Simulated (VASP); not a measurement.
**CsSnBr$_{3}$ (space group Pm-3m): computed properties**

Method: r2SCAN meta-GGA, VASP's PBE PAW potentials (set 64) (plane waves; VASP).

- space group: Pm-3m (221)
- cell: a = b = c = 5.8373 Å, α = β = γ = 90.00°
- volume per atom: 39.78 Å³/atom
- band gap (over mesh and band path): 0.68 eV
- smallest direct gap (over mesh and band path): 0.68 eV
- band-edge character: direct, R to R
- density: 4.10 g/cm³

```
CsSnBr3
1.0
    5.83734     0.00000     0.00000
    0.00000     5.83734     0.00000
    0.00000     0.00000     5.83734
Cs Sn Br
1 1 3
Direct
  0.00000   0.00000   0.00000
  0.50000   0.50000   0.50000
  0.50000   0.00000   0.50000
  0.00000   0.50000   0.50000
  0.50000   0.50000   0.00000
```

Unless said otherwise, spin-orbit coupling is left out, though it shifts the bands of the heavy elements here.

The structure comes from a computed database's CsSnBr3 entry (Pm-3m); how it stands against other phases isn't given here. It was relaxed first. Symmetry was kept, so distortions that lower it aren't found.
